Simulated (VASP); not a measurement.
A VASP calculation is set up with these files.

### POSCAR
```
MgTe
1
    4.2006987576     0.0000000000    -0.0000000000
   -2.1003493788     3.6379121032    -0.0000000000
    0.0000000000    -0.0000000000     6.7778636442
Mg Te
2 2
Direct
  0.0000000000   0.0000000000   0.0000000000
  0.0000000000   0.0000000000   0.5000000000
  0.3333330000   0.6666670000   0.2500000000
  0.6666670000   0.3333330000   0.7500000000
```

File KPOINTS:
```
Automatic mesh
0
Gamma
6 6 3
0 0 0
```

### INCAR
```
! general
SYSTEM =MgTe
PREC   =Accurate
ENCUT  =400
LREAL  =.FALSE.
LASPH  =.TRUE.

! electronic loop
EDIFF  =1E-6
NELM   =100
ALGO   =Normal
LMAXMIX=4
LMIXTAU=.TRUE.

! smearing
ISMEAR =0
SIGMA  =0.05

! functional
METAGGA=R2SCAN

! ions
IBRION =2
NSW    =60
ISIF   =3
EDIFFG =-0.02

! output
LWAVE  =.FALSE.
LCHARG =.FALSE.
```

POTCAR, in this order: Mg Te (PBE.64 set). Program: vasp_std.

Q: Translate this r2SCAN calculation to the unnamed code.

A: One equivalent input (not run):
Unnamed-code input:
```yaml
crystal:
  lattice:
    - [4.2006988, 0.0000000, 0.0000000]
    - [-2.1003494, 3.6379121, 0.0000000]
    - [0.0000000, 0.0000000, 6.7778636]
  atoms:
    - { symbol: Mg, position: [0.0000000, 0.0000000, 0.0000000] }
    - { symbol: Mg, position: [0.0000000, 0.0000000, 0.5000000] }
    - { symbol: Te, position: [0.3333330, 0.6666670, 0.2500000] }
    - { symbol: Te, position: [0.6666670, 0.3333330, 0.7500000] }
kpoints:
  mp_grid: { grid: [6, 6, 3] }
hamiltonian:
  xc: r2scan
  pseudopotentials: { kind: paw }
scf:
  occupations: { method: gaussian, width: 0.05 }
  max_iter: 100
relax:
  max_steps: 60
  f_tol: 0.02
  cell: {}
output: { forces: true, stress: true, eigenvalues: true }
```
The two are equivalent in intent, not identical: each code has its own PAW files, so the cut-off isn't converted (ENCUT is set for VASP's; basis.ecutwfc is left out, and the unnamed code then takes the one that its files recommend); the unnamed code stops its SCF on the density residual and VASP on the energy change (EDIFF).

The structure was generated: MgTe was put into the NiAs type (P6_3/mmc), which need not be its known phase. This run relaxes it. Symmetry was kept, so distortions that lower it aren't found. The start is the result of an earlier pass.
